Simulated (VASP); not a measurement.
Calculation: r2SCAN meta-GGA, VASP's PBE PAW potentials (set 64) (plane waves; VASP).

The input files of a VASP run:

File KPOINTS:
```
Automatic
0
G
  1 1 1
```

### INCAR
```
SYSTEM = As atom
PREC = Normal; ENCUT = 520; LREAL = .FALSE.
LASPH = .TRUE.; ISYM = 0
EDIFF = 1E-6; NELM = 200; ALGO = All
LMAXMIX = 4; LMIXTAU = .TRUE.
ISMEAR = 0; SIGMA = 0.01
METAGGA = R2SCAN
ISPIN = 2; MAGMOM = 3; NUPDOWN = 3
LWAVE = .FALSE.; LCHARG = .FALSE.; LORBIT = 10
```

### POSCAR
```
As atom
12.0
  1.0000000000   0.0000000000   0.0000000000
  0.0000000000   1.0416666667   0.0000000000
  0.0000000000   0.0000000000   1.0833333333
As
1
Cartesian
  0.0000000000   0.0000000000   0.0000000000
```

POTCAR, in this order: As (PBE.64 set). Program: vasp_gam. Read from the step before: WAVECAR.

The run wrote:

OSZICAR:
```
       N       E                     dE             d eps       ncg     rms           ort
SDA:   1    -0.118212418935E+02   -0.11821E+02    0.00000E+00     8   0.326E-01   0.000E+00
CGA:   2    -0.118315105945E+02   -0.10269E-01   -0.10212E-01     8   0.574E-02   0.656E-03
CGA:   3    -0.118333519697E+02   -0.18414E-02   -0.18266E-02     8   0.157E-02   0.118E-03
CGA:   4    -0.118338832123E+02   -0.53124E-03   -0.52908E-03     8   0.378E-03   0.987E-05
CGA:   5    -0.118340158117E+02   -0.13260E-03   -0.13229E-03     8   0.883E-04   0.742E-07
CGA:   6    -0.118340495238E+02   -0.33712E-04   -0.33812E-04     8   0.231E-04  -0.155E-05
CGA:   7    -0.118340573744E+02   -0.78506E-05   -0.76652E-05     8   0.291E-05   0.115E-05
CGA:   8    -0.118340582393E+02   -0.86491E-06   -0.85252E-06     8   0.365E-06   0.529E-06
   1 F= -.11834058E+02 E0= -.11834058E+02  d E =-.238672E-19  mag=     3.0000
```

**OUTCAR**
```
------------------------ aborting loop because EDIFF is reached ----------------------------------------
  FORCE on cell =-STRESS in cart. coord.  units (eV):
  Direction    XX          YY          ZZ          XY          YZ          ZX
  --------------------------------------------------------------------------------------
  Total       -0.0016178     -0.0009907     -0.0011924      0.0000015      0.0000057     -0.0000079
  in kB       -0.0013292     -0.0008140     -0.0009797      0.0000012      0.0000046     -0.0000065
  external PRESSURE =      -0.0010410 kB  Pullay stress =       0.0000000 kB
  volume of cell :     1950.00
      direct lattice vectors                 reciprocal lattice vectors
    12.000000000  0.000000000  0.000000000     0.083333333  0.000000000  0.000000000
     0.000000000 12.500000000  0.000000000     0.000000000  0.080000000  0.000000000
     0.000000000  0.000000000 13.000000000     0.000000000  0.000000000  0.076923077
 POSITION                                       TOTAL-FORCE (eV/Angst)
 -----------------------------------------------------------------------------------
      0.00000      0.00000      0.00000         0.000000      0.000000      0.000000
 -----------------------------------------------------------------------------------
    total drift:                                0.000000      0.000000      0.000000
  FREE ENERGIE OF THE ION-ELECTRON SYSTEM (eV)
  ---------------------------------------------------
  free  energy   TOTEN  =       -11.8340582393 eV

  energy  without entropy=      -11.8340582393  energy(sigma->0) =      -11.83405824

 total charge

# of ion       s       p       d       tot
------------------------------------------
    1        1.318   1.269   0.000   2.586

 magnetization (x)

# of ion       s       p       d       tot
------------------------------------------
    1        0.009   1.269  -0.000   1.278
```
(Selected blocks of OUTCAR.)

The atom is in its quartet ground state, 4s² 4p³ with three parallel p spins.

The cell is a free atom in a box.
